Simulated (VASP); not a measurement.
# MgBr2 (P-3m1) in VASP: notebook

Runs on MgBr2. Level: r2SCAN+D3(BJ). Tasks: single point.

Program: VASP 6.6.1. These are calculated values, not measurements. Logs are shortened: lines on timing, memory, paths and dates and some standing lists are left out, and cuts for length are marked.

### Step 1. The structure

It takes space group P-3m1 (No. 164, trigonal). Conventional cell: a = 3.810 Å, b = 3.810 Å, c = 6.284 Å, α = 90.00°, β = 90.00°, γ = 120.00°. Br (site symmetry 3m) is surrounded by 3 Mg at 2.66 Å. Mg (site symmetry -3m) has 6 Br at 2.66 Å as nearest neighbours.

The cell was built by a generator and needn't be a form met in nature.

### Step 2. Single point, r2SCAN+D3(BJ)

File POSCAR:

```
MgBr2
1.0
    3.8100000000      0.0000000000      0.0000000000
   -1.9050000000      3.2995567884      0.0000000000
    0.0000000000      0.0000000000      6.2843251473
Br Mg
2 1
Direct
    0.3333333333      0.6666666667      0.0003681392
    0.6666666667      0.3333333333      0.4788650876
    0.0000000000      0.0000000000      0.2396166134
```

File INCAR.step1:

```
  PREC = Accurate
  ENCUT = 520
  ISMEAR = 0
  SIGMA = 0.01
  LREAL = False
  LASPH = True
  NELM = 80
  NBANDS = 15
  GGA = PE
  ALGO = Normal
  EDIFF = 1E-4
  LWAVE = True
  LCHARG = False
```

File INCAR.step2:

```
  PREC = Accurate
  ENCUT = 520
  EDIFF = 1E-7
  ISMEAR = 0
  SIGMA = 0.01
  LREAL = False
  LASPH = True
  NELM = 80
  ALGO = Normal
  ISIF = 2
  LWAVE = False
  LCHARG = False
  METAGGA = R2SCAN
  LMIXTAU = True
  IVDW = 12
  VDW_S6 = 1.0
  VDW_S8 = 0.78981345
  VDW_A1 = 0.49484001
  VDW_A2 = 5.73083694
  NBANDS = 15
  ISTART = 1
```

File KPOINTS:

```
Automatic mesh
0
Gamma
  8 8 4
```

Potentials or basis: VASP PAW PBE potentials, release 64 (Br, Mg).

Launch:

```sh
$ cat potpaw_PBE.64/Br/POTCAR potpaw_PBE.64/Mg/POTCAR > POTCAR
$ cp INCAR.step1 INCAR
$ mpirun -np 1 vasp_std > vasp.out
$ cp INCAR.step2 INCAR
$ mpirun -np 1 vasp_std > vasp.out
```

OUTCAR:

```text
PREC = Accurate
   ENCUT = 520
   EDIFF = 1E-7
   ISMEAR = 0
   LREAL = False
   LASPH = True
   NELM = 80
   ISIF = 2
   METAGGA = R2SCAN
   IVDW = 12
   ISTART = 1
 IVDW          = 12

 ion  position               nearest neighbor table
   1  0.333  0.667  0.000-   3 2.66   3 2.66   3 2.66
   2  0.667  0.333  0.479-   3 2.66   3 2.66   3 2.66
   3  0.000  0.000  0.240-   2 2.66   1 2.66   2 2.66   1 2.66   2 2.66   1 2.66

  LATTYP: Found a hexagonal cell.
 ALAT       =     3.8100000000
 C/A-ratio  =     1.6494291725

  Lattice vectors:

 A1 = (   3.8100000000,   0.0000000000,   0.0000000000)
 A2 = (  -1.9050000000,   3.2995567884,   0.0000000000)
 A3 = (   0.0000000000,   0.0000000000,   6.2843251473)

Analysis of symmetry for initial positions (statically):
=====================================================================
 Subroutine PRICEL returns:
 Original cell was already a primitive cell.

 Routine SETGRP: Setting up the symmetry group for a
 hexagonal supercell.

 Subroutine GETGRP returns: Found 12 space group operations
 (whereof  6 operations were pure point group operations)
 out of a pool of 24 trial point group operations.

The static configuration has the point symmetry C_3v.
 The point group associated with its full space group is D_3d.

Analysis of symmetry for dynamics (positions and initial velocities):
=====================================================================
 Subroutine PRICEL returns:
 Original cell was already a primitive cell.

 Routine SETGRP: Setting up the symmetry group for a
 hexagonal supercell.

 Subroutine GETGRP returns: Found 12 space group operations
 (whereof  6 operations were pure point group operations)
 out of a pool of 24 trial point group operations.

The dynamic configuration has the point symmetry C_3v.
 The point group associated with its full space group is D_3d.

 Subroutine INISYM returns: Found 12 space group operations
 (whereof  6 operations are pure point group operations),
 and found     1 'primitive' translations

----------------------------------------------------------------------------------------

                                     Primitive cell

  volume of cell :      79.0022

  direct lattice vectors                    reciprocal lattice vectors
     3.810000000  0.000000000  0.000000000     0.262467192  0.151535504  0.000000000
[... 100 lines left out ...]
   NUPDOWN=      -1.0000    fix difference up-down
   EMIN   =  10.00;   EMAX   =-10.00  energy-range for DOS
   EFERMI =   0.00;   METHOD = LEGACY
   ISMEAR =     0;   SIGMA  =   0.01  broadening in eV -4-tet -1-fermi 0-gaus
   EFERMI_NEDOS =   21; number of points for ismear=-14 and -15
   IALGO  =     38    algorithm
   IMIX   =      4    mixing-type and parameters
     AMIX     =   0.40;   BMIX     =  1.00
     AMIX_MAG =   1.60;   BMIX_MAG =  1.00
  volume/ion in A,a.u.               =      26.33       177.71
  Fermi-wavevector in a.u.,A,eV,Ry     =   0.961395  1.816773 12.575591  0.924280
  Thomas-Fermi vector in A             =   2.090763
   LORBIT       =      0    0 simple, 1 ext, 2 COOP (PROOUT), +10 PAW based schemes
   METAGGA = R2SCAN    functional components
   LHFCALC =     F    Hartree Fock is set to
   AEXX    =    0.0000 exact exchange contribution
   IVDW    =    12    specifies the selected vdW correction
   LEPSILON=     F    determine dielectric tensor
   LRPA    =     F    only Hartree local field effects (RPA)
 non-spin polarized calculation
 Gauss-broadening in eV      SIGMA  =   0.01
  energy-cutoff  :      520.00
  volume of cell :       79.00
 maximum number of plane-waves:      2144
   NGX = 15   NGY = 15   NGZ = 23

 number of electron      16.0000004 magnetization

 Free energy of the ion-electron system (eV)
  ---------------------------------------------------
  ext. energy  EPLUGINS =         0.00000000
  ---------------------------------------------------
  free energy    TOTEN  =       -35.80934023 eV

  energy without entropy =      -35.80934023  energy(sigma->0) =      -35.80934023

 E-fermi :  -0.0097     XC(G=0):  -8.8133

 val. band max:       -0.0783494892   @ k =   0.0000   0.0000   0.0000
 cond. band min:       5.1754571221   @ k =   0.0000   0.0000   0.0000
 fundamental gap:      5.2538066113
 Fermi energy:        -0.0096796641

 k-point     1 :       0.0000    0.0000    0.0000
  band No.  band energies     occupation
      1     -14.4570      2.00000
      2     -13.7515      2.00000
      3      -3.5511      2.00000
      4      -0.6397      2.00000
      5      -0.6397      2.00000
      6      -0.2125      2.00000
      7      -0.2125      2.00000
      8      -0.0783      2.00000
      9       5.1755      0.00000
     10       6.6394      0.00000
     11       9.5927      0.00000
     12       9.5927      0.00000
     13      10.3315      0.00000
     14      10.8976      0.00000
[... 401 lines left out ...]
      2     -13.5760      2.00000
      3      -3.2670      2.00000
      4      -2.8355      2.00000
      5      -2.1988      2.00000
      6      -1.5909      2.00000
      7      -1.2132      2.00000
      8      -0.6165      2.00000
      9       6.9610      0.00000
     10       8.1510      0.00000
     11       8.8926      0.00000
     12       9.5907      0.00000
     13      10.1750      0.00000
     14      10.3707      0.00000
     15      11.2963      0.00000

 [... further k-points ...]

------------------------ aborting loop because EDIFF is reached ----------------------------------------

 Edisp (eV)   -0.36867

 E8    (eV) :    -0.1156

  FORCE on cell =-STRESS in cart. coord.  units (eV):
  Direction    XX          YY          ZZ          XY          YZ          ZX
  --------------------------------------------------------------------------------------
  -------------------------------------------------------------------------------------
  Total       0.04960     0.04960    -0.09891     0.00000     0.00000    -0.00000
  in kB       1.00600     1.00600    -2.00584     0.00000     0.00000    -0.00000
  external pressure =        0.00 kB  Pullay stress =        0.00 kB

 VOLUME and BASIS-vectors are now :
 -----------------------------------------------------------------------------
  energy-cutoff  :      520.00
  volume of cell :       79.00
      direct lattice vectors                 reciprocal lattice vectors
     3.810000000  0.000000000  0.000000000     0.262467192  0.151535504  0.000000000
    -1.905000000  3.299556788  0.000000000     0.000000000  0.303071007  0.000000000
     0.000000000  0.000000000  6.284325147     0.000000000  0.000000000  0.159126076

 POSITION                                       TOTAL-FORCE (eV/Angst)
 -----------------------------------------------------------------------------------
     -0.00000      2.19970      0.00231         0.000000      0.000000      0.030812
      1.90500      1.09985      3.00934         0.000000      0.000000     -0.030812
      0.00000      0.00000      1.50583        -0.000000      0.000000     -0.000000
 -----------------------------------------------------------------------------------
    total drift:                               -0.000000      0.000000     -0.000009

  FREE ENERGIE OF THE ION-ELECTRON SYSTEM (eV)
  ---------------------------------------------------
  free  energy   TOTEN  =       -36.1780070499 eV

  energy  without entropy=      -36.1780070499  energy(sigma->0) =      -36.17800705
```

OSZICAR.step1:

```text
N       E                     dE             d eps       ncg     rms          rms(c)
DAV:   1     0.838169179769E+02    0.83817E+02   -0.62150E+03  1050   0.880E+02
DAV:   2    -0.294400501410E+01   -0.86761E+02   -0.80825E+02  1549   0.153E+02
DAV:   3    -0.942572164207E+01   -0.64817E+01   -0.64614E+01  1379   0.475E+01
DAV:   4    -0.948132907827E+01   -0.55607E-01   -0.55601E-01  1246   0.535E+00
DAV:   5    -0.948184121874E+01   -0.51214E-03   -0.51213E-03  1365   0.522E-01    0.402E+00
DAV:   6    -0.929311023079E+01    0.18873E+00   -0.20567E-01  1113   0.247E+00    0.252E+00
DAV:   7    -0.926742261119E+01    0.25688E-01   -0.12952E-01  1302   0.196E+00    0.911E-01
DAV:   8    -0.926797185289E+01   -0.54924E-03   -0.67420E-03  1148   0.550E-01    0.854E-02
DAV:   9    -0.926794343164E+01    0.28421E-04   -0.42231E-04  1386   0.148E-01
   1 F= -.92679434E+01 E0= -.92679434E+01  d E =-.447673E-37
```

It took 89 s on 1 thread of Intel Xeon Platinum 8488C (Sapphire Rapids), shared host; peak memory 0.22 GiB.

What came out:

* Free energy: -36.1780 eV
* Pressure: 0.0 GPa
* Largest force: 0.031 eV/Å
* Band gap on the k mesh: 5.25 eV, direct
* Dispersion energy per atom: -0.123 eV

Forces on the atoms (eV/Å):
```
Br   0.000  0.000  0.031
Br   0.000  0.000 -0.031
Mg   0.000  0.000  0.000
```

Levels at points of the mesh, in eV from the valence-band top:
```tsv
k point	band 4	band 5	band 6	band 7	band 8	band 9	band 10	band 11	band 12	band 13
(0.00, 0.00, 0.00)	-0.56	-0.56	-0.13	-0.13	0.00	5.25	6.72	9.67	9.67	10.41
(0.50, 0.00, 0.00)	-2.84	-1.76	-1.39	-0.85	-0.53	6.15	7.46	7.69	9.86	10.67
(0.00, 0.00, 0.50)	-1.32	-0.48	-0.48	-0.22	-0.22	6.47	6.74	9.49	9.49	10.53
(0.50, 0.00, 0.50)	-3.22	-1.23	-1.08	-0.78	-0.73	6.05	7.15	8.02	8.89	10.68
```

Caveat: the PAW data sets were made with another functional, which shifts forces and pressure a little. r2SCAN opens gaps a little over a GGA but as a rule still falls short of measured ones.

### Step 3. Single point, r2SCAN+D3(BJ)

This run uses another cell than the first one, of 26.23 Å³/atom, 0.996 times its volume.

File POSCAR:

```
MgBr2
1.0
    3.8100000000      0.0000000000      0.0000000000
   -1.9050000000      3.2995567884      0.0000000000
    0.0000000000      0.0000000000      6.2600000000
Br Mg
2 1
Direct
    0.3333333333      0.6666666667      0.0000000000
    0.6666666667      0.3333333333      0.4792332268
    0.0000000000      0.0000000000      0.2396166134
```

File INCAR.step1:

```
  ALGO = Normal
  EDIFF = 1E-4
  ENCUT = 520
  GGA = PE
  ISMEAR = 0
  LASPH = True
  LCHARG = False
  LREAL = False
  LWAVE = True
  NBANDS = 15
  NELM = 80
  PREC = Accurate
  SIGMA = 0.01
```

File INCAR.step2:

```
  ALGO = Normal
  EDIFF = 1E-6
  ENCUT = 520
  ISIF = 2
  ISMEAR = 0
  ISTART = 1
  IVDW = 12
  LASPH = True
  LCHARG = False
  LMIXTAU = True
  LREAL = False
  LWAVE = False
  METAGGA = R2SCAN
  NBANDS = 15
  NELM = 80
  PREC = Accurate
  SIGMA = 0.01
  VDW_A1 = 0.49484001
  VDW_A2 = 5.73083694
  VDW_S6 = 1.0
  VDW_S8 = 0.78981345
```

File KPOINTS:

```
k-points
0
Gamma
  8 8 4
```

Potentials or basis: VASP PAW PBE potentials, release 64 (Br, Mg).

Launch:

```sh
$ cat potpaw_PBE.64/Br/POTCAR potpaw_PBE.64/Mg/POTCAR > POTCAR
$ cp INCAR.step1 INCAR
$ mpirun -np 1 vasp_std > vasp.out
$ cp INCAR.step2 INCAR
$ mpirun -np 1 vasp_std > vasp.out
```

Run time: 88 s. Hardware: 1 thread of Intel Xeon Platinum 8488C (Sapphire Rapids), shared host; peak memory 0.22 GiB.

Results (log left out):

```
Free energy                : -36.1781 eV
Pressure                   : 0.1 GPa
Largest force              : 0.014 eV/Å
Band gap on the k mesh     : 5.25 eV, direct
Dispersion energy per atom : -0.123 eV
```

Forces on the atoms (eV/Å):
```
Br   0.000  0.000  0.014
Br   0.000  0.000 -0.014
Mg   0.000  0.000  0.000
```

Stress tensor (GPa, compression positive):
```
 0.17  0.00  0.00
 0.00  0.17  0.00
 0.00  0.00 -0.02
```

Levels at points of the mesh, in eV from the valence-band top:
```
           k point  band 6  band 7  band 8  band 9  band 10  band 11
(0.00, 0.00, 0.00)   -0.16   -0.16    0.00    5.25     6.69     9.65
(0.50, 0.00, 0.00)   -1.42   -0.87   -0.54    6.13     7.45     7.68
(0.00, 0.00, 0.50)   -0.51   -0.25   -0.25    6.46     6.73     9.46
(0.50, 0.00, 0.50)   -1.09   -0.79   -0.75    6.04     7.14     8.01
```

Caveat: the PAW data sets were made with another functional, which shifts forces and pressure a little.
